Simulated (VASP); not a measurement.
Method: PBE GGA, VASP's PBE PAW potentials (set 64) (plane waves; VASP).

A VASP calculation is set up with these files.

### INCAR
```
ALGO  =  Normal
DIPOL  =  0.5 0.5 0.5
EDIFF  =  1E-6
ENCUT  =  350
GGA  =  PE
IDIPOL  =  3
ISMEAR  =  1
LASPH  =  .True.
LCHARG  =  .False.
LDIPOL  =  .True.
LMAXMIX  =  4
LORBIT  =  11
LREAL  =  Auto
LVHAR  =  .True.
LWAVE  =  .False.
NELM  =  100
NELMIN  =  4
PREC  =  Normal
SIGMA  =  0.1
SYMPREC  =  1E-4
SYSTEM  =  Si on Ag
```

**POSCAR**
```
Si on Ag
7.6805940
  1.0000000000   0.0000000000   0.0000000000
 -0.5000000000   0.8660253361   0.0000000000
  0.0000000000   0.0000000000   4.0803047264
Ag Si
28 24
direct
  0.0000000000   0.0000000000   0.2306895473
  0.2374592851   0.0449616705   0.3085816133
  0.1922636499   0.2391594937   0.3853544209
  0.0000000000   0.0000000000   0.4612896044
  0.1399905438   0.4266440274   0.2313791902
  0.3799456847   0.4754427260   0.3086855608
  0.3333330000   0.6666670000   0.3854933982
  0.1381489014   0.4303695063   0.4634473147
  0.2866534836   0.8600094562   0.2313791902
  0.5245572740   0.9045029587   0.3086855608
  0.4766980588   0.0982525698   0.3861220199
  0.2922206049   0.8618510986   0.4634473147
  0.4276739635   0.2869903691   0.2317615577
  0.6666670000   0.3333330000   0.3091215183
  0.6215545110   0.5233019412   0.3861220199
  0.4296744852   0.2895703568   0.4647902488
  0.5733559726   0.7133465164   0.2313791902
  0.8075023855   0.7625407149   0.3085816133
  0.7608405063   0.9531041562   0.3853544209
  0.5696304937   0.7077793951   0.4634473147
  0.7130096309   0.1406835944   0.2317615577
  0.9550383295   0.1924976145   0.3085816133
  0.9017474302   0.3784454890   0.3861220199
  0.7104296432   0.1401041283   0.4647902488
  0.8593164056   0.5723260365   0.2317615577
  0.0954970413   0.6200543153   0.3086855608
  0.0468958438   0.8077363501   0.3853544209
  0.8598958717   0.5703255148   0.4647902488
  0.3348138139   0.1721947418   0.5655069361
  0.0000000000   0.0000000000   0.5410584495
  0.1662289029   0.3367203548   0.6673319682
  0.3339112597   0.1693533433   0.6422108161
  0.0000000000   0.0000000000   0.7816561320
  0.1549686805   0.3123343624   0.7445080266
  0.3333330000   0.6666670000   0.5643990717
  0.9997778415   0.4942859207   0.5376001045
  0.1704924520   0.8337710971   0.6673319682
  0.3333330000   0.6666670000   0.6409894587
  0.0068680392   0.5041917751   0.7602725030
  0.1573666819   0.8450313195   0.7445080266
  0.8278052582   0.1626200722   0.5655069361
  0.4945080792   0.0002221585   0.5376001045
  0.6666670000   0.3333330000   0.6677150766
  0.8306466567   0.1645589164   0.6422108161
  0.4973237359   0.9931319608   0.7602725030
  0.6666670000   0.3333330000   0.7453949007
  0.8373799278   0.6651861861   0.5655069361
  0.5057140793   0.5054919208   0.5376001045
  0.6632796452   0.8295075480   0.6673319682
  0.8354410836   0.6660887403   0.6422108161
  0.4958082249   0.5026762641   0.7602725030
  0.6876656376   0.8426333181   0.7445080266
```

KPOINTS:
```
Automatic mesh
0
Gamma
4 4 1
0 0 0
```

POTCAR, in this order: Ag Si (PBE.64 set). Program: vasp_std. Read from the step before: WAVECAR.

The resulting files:

File OSZICAR:
```
       N       E                     dE             d eps       ncg     rms          rms(c)
DAV:   1    -0.197837777911E+03   -0.19784E+03   -0.20608E+00  3102   0.274E+00    0.216E+00
DAV:   2    -0.260658666268E+03   -0.62821E+02   -0.90772E+01  3058   0.412E+01    0.238E+01
DAV:   3    -0.196939631575E+03    0.63719E+02   -0.64766E+01  3086   0.303E+01    0.291E+00
DAV:   4    -0.197434337181E+03   -0.49471E+00   -0.94191E+00  2152   0.376E+00    0.117E+00
DAV:   5    -0.197429819045E+03    0.45181E-02   -0.55791E-01  2192   0.157E+00    0.312E-01
DAV:   6    -0.197429693222E+03    0.12582E-03   -0.33939E-02  2152   0.445E-01    0.313E-01
DAV:   7    -0.197429332073E+03    0.36115E-03   -0.27982E-03  2344   0.959E-02    0.289E-01
DAV:   8    -0.197428680299E+03    0.65177E-03   -0.37573E-03  2560   0.110E-01    0.180E-01
DAV:   9    -0.197427961259E+03    0.71904E-03   -0.63422E-03  2208   0.157E-01    0.190E-01
DAV:  10    -0.197426829098E+03    0.11322E-02   -0.32997E-03  2096   0.873E-02    0.143E-01
DAV:  11    -0.197426802751E+03    0.26347E-04   -0.29752E-04  2184   0.426E-02    0.126E-01
DAV:  12    -0.197426802787E+03   -0.36292E-07   -0.14762E-05  2232   0.671E-03    0.128E-01
DAV:  13    -0.197426774099E+03    0.28689E-04   -0.15150E-05  1544   0.849E-03    0.121E-01
DAV:  14    -0.197426707690E+03    0.66409E-04   -0.16218E-04  2088   0.316E-02    0.525E-02
DAV:  15    -0.197426676374E+03    0.31316E-04   -0.78525E-05  2160   0.175E-02    0.492E-02
DAV:  16    -0.197426672784E+03    0.35898E-05   -0.17012E-05  2032   0.704E-03    0.419E-02
DAV:  17    -0.197426672167E+03    0.61753E-06   -0.39614E-06  1536   0.285E-03
   1 F= -.19742667E+03 E0= -.19742916E+03  d E =0.744954E-02
```

OUTCAR:
```
------------------------ aborting loop because EDIFF is reached ----------------------------------------
  FORCE on cell =-STRESS in cart. coord.  units (eV):
  Direction    XX          YY          ZZ          XY          YZ          ZX
  --------------------------------------------------------------------------------------
  Total       -0.5028737     -0.5028737    -11.5463318     -0.0000019      0.0000000      0.0000000
  in kB       -0.5032247     -0.5032246    -11.5543893     -0.0000019      0.0000000      0.0000000
  external PRESSURE =      -4.1869462 kB  Pullay stress =       0.0000000 kB
  volume of cell :     1601.06
      direct lattice vectors                 reciprocal lattice vectors
     7.680594000  0.000000000  0.000000000     0.130198263  0.075170008  0.000000000
    -3.840297000  6.651589000  0.000000000     0.000000000  0.150340016  0.000000000
     0.000000000  0.000000000 31.339164000     0.000000000  0.000000000  0.031908956
 POSITION                                       TOTAL-FORCE (eV/Angst)
 -----------------------------------------------------------------------------------
      0.00000      0.00000      7.22962         0.000000     -0.000000      0.073147
      1.65116      0.29907      9.67069        -0.047774      0.030711     -0.024542
      0.55826      1.59079     12.07669        -0.019864     -0.035032      0.115957
      0.00000      0.00000     14.45643         0.000000     -0.000000     -0.008945
     -0.56323      2.83786      7.25123         0.034151      0.112787      0.025972
      1.09237      3.16245      9.67395         0.023209      0.014046     -0.032874
     -0.00000      4.43439     12.08104         0.000000     -0.000000      0.009809
     -0.59168      2.86264     14.52405        -0.020036     -0.067004      0.052466
     -1.10102      5.72043      7.25123         0.080600     -0.085969      0.025972
      0.55535      6.01638      9.67395        -0.023769      0.013077     -0.032874
      3.28401      0.65354     12.10074        -0.046181     -0.069323      0.033652
     -1.06534      5.73268     14.52405        -0.048009      0.050854      0.052466
      2.18266      1.90894      7.26321         0.071440      0.017581      0.022623
      3.84030      2.21719      9.68761         0.000000     -0.000000     -0.067677
      2.76427      3.48079     12.10074        -0.036945      0.074655      0.033652
      2.18812      1.92610     14.56614        -0.118378      0.010926      0.088651
      1.66425      4.74489      7.25123        -0.114752     -0.026817      0.025972
      3.27372      5.07211      9.67069         0.050484      0.026018     -0.024542
      2.18350      6.33966     12.07669         0.040270      0.000314      0.115957
      1.65702      4.70786     14.52405         0.068045      0.016150      0.052466
      4.93607      0.93577      7.26321        -0.050946      0.053079      0.022623
      6.59601      1.28042      9.67069        -0.002710     -0.056729     -0.024542
      5.47261      2.51726     12.10074         0.083126     -0.005332      0.033652
      4.91848      0.93192     14.56614         0.049727     -0.107981      0.088651
      4.40216      3.80688      7.26321        -0.020495     -0.070659      0.022623
     -1.64772      4.12435      9.67395         0.000560     -0.027123     -0.032874
     -2.74176      5.37273     12.07669        -0.020407      0.034718      0.115957
      4.41429      3.79357     14.56614         0.068651      0.097056      0.088651
      1.91029      1.14537     17.72251         0.098018      0.034703     -0.044787
      0.00000      0.00000     16.95632         0.000000     -0.000000     -0.133102
     -0.01637      2.23973     20.91363         0.012909     -0.133995      0.024615
      1.91427      1.12647     20.12635        -0.015079     -0.014031     -0.019397
      0.00000      0.00000     24.49645         0.000000     -0.000000     -0.049638
     -0.00921      2.07752     23.33226         0.028996     -0.057471      0.018394
     -0.00000      4.43439     17.68780         0.000000     -0.000000     -0.080720
      5.78068      3.28779     16.84794        -0.046739     -0.024512      0.018385
     -1.89245      5.54590     20.91363        -0.122497      0.055817      0.024615
     -0.00000      4.43439     20.08807         0.000000     -0.000000      0.066837
     -1.88350      3.35368     23.82630         0.021636      0.029559     -0.215602
     -2.03650      5.62080     23.33226        -0.064270      0.003624      0.018394
      5.73353      1.08168     17.72251        -0.079063      0.067535     -0.044787
      3.79726      0.00148     16.84794         0.002141      0.052733      0.018385
      3.84030      2.21719     20.92563         0.000000     -0.000000     -0.020509
      5.74790      1.09458     20.12635         0.019691     -0.006043     -0.019397
      0.00582      6.60591     23.82630         0.014781     -0.033517     -0.215602
      3.84030      2.21719     23.36005         0.000000     -0.000000      0.020257
      3.87706      4.42455     17.72251        -0.018956     -0.102238     -0.044787
      1.94295      3.36232     16.84794         0.044598     -0.028221      0.018385
      1.90883      5.51754     20.91363         0.109588      0.078177      0.024615
      3.85871      4.43055     20.12635        -0.004612      0.020074     -0.019397
      1.87768      3.34360     23.82630        -0.036417      0.003958     -0.215602
      2.04572      5.60485     23.33226         0.035273      0.053847      0.018394
 -----------------------------------------------------------------------------------
    total drift:                                0.000170     -0.000070      0.040057
  FREE ENERGIE OF THE ION-ELECTRON SYSTEM (eV)
  ---------------------------------------------------
  free  energy   TOTEN  =      -197.4266721667 eV

  energy  without entropy=     -197.4341217042  energy(sigma->0) =     -197.42915535

 total charge

# of ion       s       p       d       tot
------------------------------------------
    1        0.421   0.208   9.177   9.805
    2        0.412   0.269   9.164   9.844
    3        0.413   0.277   9.152   9.842
    4        0.450   0.316   9.113   9.879
    5        0.424   0.209   9.173   9.806
    6        0.414   0.271   9.160   9.845
    7        0.410   0.273   9.157   9.839
    8        0.406   0.273   9.156   9.835
    9        0.424   0.209   9.173   9.806
   10        0.414   0.271   9.160   9.845
   11        0.411   0.273   9.160   9.844
   12        0.406   0.273   9.156   9.835
   13        0.423   0.211   9.172   9.806
   14        0.409   0.267   9.164   9.841
   15        0.411   0.273   9.160   9.844
   16        0.402   0.277   9.154   9.833
   17        0.424   0.209   9.173   9.806
   18        0.412   0.269   9.164   9.844
   19        0.413   0.277   9.152   9.842
   20        0.406   0.273   9.156   9.835
   21        0.423   0.211   9.172   9.806
   22        0.412   0.269   9.164   9.844
   23        0.411   0.273   9.160   9.844
   24        0.402   0.277   9.154   9.833
   25        0.423   0.211   9.172   9.806
   26        0.414   0.271   9.160   9.845
   27        0.413   0.277   9.152   9.842
   28        0.402   0.277   9.154   9.833
   29        0.762   0.896   0.000   1.657
   30        0.769   0.885   0.000   1.654
   31        0.764   0.899   0.000   1.663
   32        0.763   0.916   0.000   1.680
...
```
(Selected blocks of OUTCAR.)

This is a static run at fixed atoms: the electronic loop converged, but the structure is not fully relaxed, with forces up to 0.22 eV/Å left.

The cell is a stack of two materials on one in-plane lattice.
